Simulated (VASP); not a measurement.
Calculation: PBEsol GGA, VASP's PBE PAW potentials (set 64) (plane waves; VASP).

VASP input:

File POSCAR:
```
Mg2Si
1
    0.0000000000     3.1607800822     3.1607800822
    3.1607800822     0.0000000000     3.1607800822
    3.1607800822     3.1607800822     0.0000000000
Mg Si
2 1
Direct
  0.2500000000   0.2500000000   0.2500000000
  0.7500000000   0.7500000000   0.7500000000
  0.0000000000   0.0000000000   0.0000000000
```

File KPOINTS:
```
Automatic mesh
0
Gamma
6 6 6
0 0 0
```

**INCAR**
```
! general
SYSTEM  = Mg2Si
PREC    = Accurate
ENCUT   = 480
LREAL   = F   ! projection in real space or not
LASPH   = T   ! aspherical one-centre terms

! electronic loop
EDIFF   = 1E-7
NELM    = 100   ! most electronic steps
ALGO    = Normal   ! blocked Davidson

! smearing
ISMEAR  = 0   ! Gaussian
SIGMA   = 0.05   ! width (eV)

! functional
GGA     = PS   ! PBEsol

! ions
IBRION  = 2
NSW     = 40
ISIF    = 3
EDIFFG  = -0.01
PSTRESS = 300   ! kbar

! output
LWAVE   = F
LCHARG  = F
```

POTCAR, in this order: Mg Si (PBE.64 set). Program: vasp_std.

Problem. What will the output report for the number of irreducible k-points (NKPTS), number of bands (NBANDS), largest plane-wave count, number of space-group operations, FFT grid (NGX, NGY, NGZ)?

Solution. 
| Quantity | Value |
|---|---|
| number of irreducible k-points (NKPTS) | 16 |
| number of bands (NBANDS) | 8 |
| largest plane-wave count | 1527 |
| number of space-group operations | 48 |
| FFT grid (NGX, NGY, NGZ) | 32 × 32 × 32 |

The compound is Mg2Si in the antifluorite structure. This run relaxes it under an external pressure of 30 GPa. Symmetry was kept, so distortions that lower it aren't found. The k-mesh is coarse (spacing up to 0.32 per Å, 2π included), so the relaxed cell and its energy may not be converged in it. The counts in the table are set by the input and the starting cell.
